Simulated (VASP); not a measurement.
Input:

```yaml
crystal:
  lattice:
    - [3.63231, 0.00000, 0.00000]
    - [-1.81616, 3.14568, 0.00000]
    - [0.00000, 0.00000, 5.93751]
  atoms:
    - { symbol: Mg, position: [0.00000, 0.00000, 0.00000] }
    - { symbol: Cl, position: [0.33333, 0.66667, 0.22899] }
    - { symbol: Cl, position: [0.66667, 0.33333, 0.77101] }
```

Calculation: PBEsol GGA, VASP's PBE PAW potentials (set 64) (plane waves; VASP). Run with 300 eV cut-off, 5×5×3 Γ-centred mesh, Fermi-Dirac smearing of 0.010 eV, potentials Mg Cl.

### Question
Give the energies of bands 3 to 11 at the high-symmetry points, in eV from the valence-band maximum.

### Answer

```json
[
 {"band": "3", "Γ": "-3.19", "M": "-3.44", "K": "-3.08", "A": "-2.50", "L": "-3.52", "H": "-2.92"},
 {"band": "4", "Γ": "-0.70", "M": "-2.75", "K": "-2.42", "A": "-1.06", "L": "-3.06", "H": "-2.70"},
 {"band": "5", "Γ": "-0.70", "M": "-1.51", "K": "-2.42", "A": "-0.65", "L": "-1.31", "H": "-2.70"},
 {"band": "6", "Γ": "-0.25", "M": "-1.42", "K": "-1.68", "A": "-0.65", "L": "-0.97", "H": "-1.92"},
 {"band": "7", "Γ": "-0.25", "M": "-0.73", "K": "-0.96", "A": "-0.31", "L": "-0.72", "H": "-0.51"},
 {"band": "8", "Γ": "0.00", "M": "-0.58", "K": "-0.96", "A": "-0.31", "L": "-0.68", "H": "-0.51"},
 {"band": "9", "Γ": "5.42", "M": "6.66", "K": "7.42", "A": "6.52", "L": "6.64", "H": "8.05"},
 {"band": "10", "Γ": "6.92", "M": "7.84", "K": "9.64", "A": "6.91", "L": "7.54", "H": "8.86"},
 {"band": "11", "Γ": "10.19", "M": "8.25", "K": "9.70", "A": "10.05", "L": "8.49", "H": "8.86"}
]
```

The gap is direct, 5.42 eV, from the valence maximum at Γ to the conduction minimum at Γ.

The structure comes from a computed database's MgCl2 entry (P-3m1); how it stands against other phases isn't given here. The cell was not relaxed at this level.
